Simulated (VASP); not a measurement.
These are RPBE GGA, VASP's PBE PAW potentials (set 64) (plane waves; VASP) values and carry that method's errors.

The input files of a VASP run:

### POSCAR
```
Mg3Sb2
1.0
  2.3703973736  -4.1056488566   0.0000000000
  2.3703973736   4.1056488566   0.0000000000
  0.0000000000   0.0000000000   7.4701130220
Mg Sb
3 2
Cart
  0.0000000000   0.0000000000   0.0000000000
  2.3703973736   1.3685523560   4.7343061647
  2.3703973736  -1.3685523560   2.7358068573
  2.3703973736   1.3685523560   1.6953949603
  2.3703973736  -1.3685523560   5.7747180617
```

INCAR:
```
! general
SYSTEM   =  Mg3Sb2
PREC     =  Accurate
ENCUT    =  520
LREAL    =  .False.   ! projection in real space or not
LASPH    =  .True.   ! aspherical one-centre terms

! electronic loop
EDIFF    =  1E-7
NELM     =  100
ALGO     =  Normal   ! blocked Davidson
LMAXMIX  =  4   ! l cut-off of mixed one-centre charges

! smearing
ISMEAR   =  0   ! Gaussian
SIGMA    =  0.05

! functional
GGA      =  RP   ! RPBE

! ions
IBRION   =  2   ! conjugate gradients
NSW      =  30   ! most ionic steps
ISIF     =  4
EDIFFG   =  -0.01   ! ionic stop

! output
LWAVE    =  .False.
LCHARG   =  .False.
```

KPOINTS:
```
Automatic mesh
0
Gamma
6 6 3
0 0 0
```

POTCAR, in this order: Mg Sb (PBE.64 set). Program: vasp_std.

Q: Predict the energy per atom (σ→0).

A: 
```yaml
energy per atom (σ→0): -2.667 eV/atom
```

### OSZICAR
```
...
       N       E                     dE             d eps       ncg     rms          rms(c)
DAV:   1    -0.133365748559E+02   -0.29845E-03   -0.90845E-03   452   0.586E-01    0.303E-02
DAV:   2    -0.133365584959E+02    0.16360E-04   -0.46710E-04   460   0.135E-01    0.170E-02
DAV:   3    -0.133365374147E+02    0.21081E-04   -0.51193E-05   508   0.408E-02    0.551E-03
DAV:   4    -0.133365363416E+02    0.10731E-05   -0.80972E-06   448   0.172E-02    0.214E-03
DAV:   5    -0.133365363026E+02    0.38995E-07   -0.10281E-06   516   0.577E-03    0.719E-04
DAV:   6    -0.133365363289E+02   -0.26343E-07   -0.68219E-08   224   0.166E-03
   6 F= -.13336536E+02 E0= -.13336527E+02  d E =-.259894E-03
```

The compound is Mg3Sb2 in the a-la2o3 structure. This cell is one point of a volume scan, at 1.06 of the reference volume. Symmetry was kept, so distortions that lower it aren't found.
